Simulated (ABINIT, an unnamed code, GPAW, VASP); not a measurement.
# Code comparison for Ta2Si (I4/mcm, 6 atoms in the cell)

Self-consistent single point.

```
CELL_PARAMETERS angstrom
     -3.08777     3.08777     2.52364
      3.08777    -3.08777     2.52364
      3.08777     3.08777    -2.52364
ATOMIC_POSITIONS crystal
  Ta 0.66359 0.83641 0.50000
  Ta 0.33641 0.16359 0.50000
  Ta 0.83641 0.33641 0.17282
  Ta 0.16359 0.66359 0.82718
  Si 0.25000 0.25000 0.00000
  Si 0.75000 0.75000 0.00000
```

All programs got the same cell, k-point mesh and kind of occupations (in the unnamed code's words: kpoints.mp_grid.grid = 7 7 7; scf.occupations.method = gaussian; scf.occupations.width = 0.1 eV); potentials, basis and cutoffs are each program's usual ones.

```json
[
 {"code": "VASP", "model": "LDA (PZ), VASP's LDA PAW potentials (set 64)", "pressure (GPa)": "-7.35", "largest force (eV/Å)": "0.074", "cutoff": "300 eV"},
 {"code": "GPAW", "model": "LDA (Perdew-Wang 92), GPAW PAW datasets LDA (gpaw-data 1.0.1)", "pressure (GPa)": "-7.40", "largest force (eV/Å)": "0.071", "cutoff": "600 eV"},
 {"code": "ABINIT", "model": "LDA (PW92), PAW (JTH v2.0 LDA PAW)", "pressure (GPa)": "-7.97", "largest force (eV/Å)": "0.059", "cutoff": "544 eV"},
 {"code": "unnamed code", "model": "LDA (PW92), PAW files made with PBE", "pressure (GPa)": "-7.56", "largest force (eV/Å)": "0.067", "cutoff": "420 eV"}
]
```

The spread over the programs that give each value: pressure within 0.62 GPa; largest force within 0.015 eV/Å.

The starting cell comes from a database of computed structures (which also holds hypothetical and non-ambient phases and stackings), without a prior relaxation at this level. On the unnamed code's run: Spin-orbit coupling is off. Spin polarisation is off. In the base run, with a pressure of about -8 GPa the cell is away from its equilibrium volume at this level.

Task: Why do the programs differ, and what cannot be compared?

Result: Differences of this kind can come from the potentials, where these differ, and from what each basis and cutoff leave unconverged. The valence holds different numbers of electrons (VASP 52, GPAW 60, ABINIT 60, the unnamed code 60). The zero of total energies and Fermi levels follows the potentials and each program's conventions, so they are not compared here. The unnamed code's pressure is given at a fixed set of plane waves, as the other plane-wave codes print theirs. The same LDA comes in different parametrisations, which differ slightly.

VASP's run is marked for a possible Pulay error in its stress at this cutoff; no cutoff test was made.

Left out of this page: Quantum ESPRESSO, Elk, FLEUR and SIESTA (not drawn, or without a comparable value).

Keys are those of the unnamed code.
